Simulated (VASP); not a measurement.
Here is the system:

```xyz
16
Lattice="2.8688 0.0000 0.0000 0.0000 4.0570 0.0000 0.0000 0.0000 26.5757" Properties=species:S:1:pos:R:3 pbc="T T T"
Li     0.0000     0.0000     8.2675
Li     1.4344     2.0285     9.7019
Li     0.0000     0.0000    11.1363
Li     1.4344     2.0285    12.5706
Li     0.0000     0.0000    14.0050
Li     1.4344     2.0285    15.4394
Li     0.0000     0.0000    16.8738
Li     1.4344     2.0285    18.3082
F      1.4344     0.0000     9.7019
F      0.0000     2.0285     8.2675
F      1.4344     0.0000    12.5706
F      0.0000     2.0285    11.1363
F      1.4344     0.0000    15.4394
F      0.0000     2.0285    14.0050
F      1.4344     0.0000    18.3082
F      0.0000     2.0285    16.8738
```

The numbers are results of PBE GGA, VASP's PBE PAW potentials (set 64) (plane waves; VASP 6.6.1), not measurements. Settings: PREC = Normal, EDIFF = 1E-5, 450 eV cut-off, 7×5×1 Γ-centred mesh, Gaussian smearing of 0.050 eV, potentials Li_sv F.

At this cut-off the stress carries a Pulay error, which pulls relaxed volumes low.

### Question
The ions are relaxed. Which structure does the run end with?

### Answer

```xyz
16
Lattice="2.8688 0.0000 0.0000 0.0000 4.0570 0.0000 0.0000 0.0000 26.5757" Properties=species:S:1:pos:R:3 pbc="T T T"
Li     0.0000     0.0000     8.4139
Li     1.4344     2.0285     9.5742
Li     0.0000     0.0000    11.1652
Li     1.4344     2.0285    12.5388
Li     0.0000     0.0000    14.0369
Li     1.4344     2.0285    15.4105
Li     0.0000     0.0000    17.0015
Li     1.4344     2.0285    18.1617
F      1.4344     0.0000     9.6479
F      0.0000     2.0285     8.2808
F      1.4344     0.0000    12.5626
F      0.0000     2.0285    11.1278
F      1.4344     0.0000    15.4479
F      0.0000     2.0285    14.0131
F      1.4344     0.0000    18.2948
F      0.0000     2.0285    16.9278
```

### Question
How much energy does the relaxation gain?

### Answer
The energy (σ→0) changes by -10.4 meV/atom, in 11 ionic steps.

```json
[
 {"step": "1", "E(σ→0) (eV)": "-75.9833", "max force (eV/Å)": "0.676", "pressure (GPa)": "-2.18", "volume (Å³)": "309.30"},
 {"step": "2", "E(σ→0) (eV)": "-76.0442", "max force (eV/Å)": "0.494", "pressure (GPa)": "-2.12", "volume (Å³)": "309.30"},
 {"step": "3", "E(σ→0) (eV)": "-76.1080", "max force (eV/Å)": "0.396", "pressure (GPa)": "-1.88", "volume (Å³)": "309.30"},
 {"step": "4", "E(σ→0) (eV)": "-76.1100", "max force (eV/Å)": "0.387", "pressure (GPa)": "-1.93", "volume (Å³)": "309.30"},
 {"step": "5", "E(σ→0) (eV)": "-76.1376", "max force (eV/Å)": "0.179", "pressure (GPa)": "-1.82", "volume (Å³)": "309.30"},
 {"step": "6", "E(σ→0) (eV)": "-76.1456", "max force (eV/Å)": "0.098", "pressure (GPa)": "-1.70", "volume (Å³)": "309.30"},
 {"step": "7", "E(σ→0) (eV)": "-76.1456", "max force (eV/Å)": "0.096", "pressure (GPa)": "-1.71", "volume (Å³)": "309.30"},
 {"step": "8", "E(σ→0) (eV)": "-76.1482", "max force (eV/Å)": "0.063", "pressure (GPa)": "-1.69", "volume (Å³)": "309.30"},
 {"step": "9", "E(σ→0) (eV)": "-76.1488", "max force (eV/Å)": "0.072", "pressure (GPa)": "-1.68", "volume (Å³)": "309.30"},
 {"step": "10", "E(σ→0) (eV)": "-76.1499", "max force (eV/Å)": "0.034", "pressure (GPa)": "-1.68", "volume (Å³)": "309.30"},
 {"step": "11", "E(σ→0) (eV)": "-76.1503", "max force (eV/Å)": "0.019", "pressure (GPa)": "-1.68", "volume (Å³)": "309.30"}
]
```

The cell is a thin slab with vacuum, built from LiF (rock salt): (110) face.
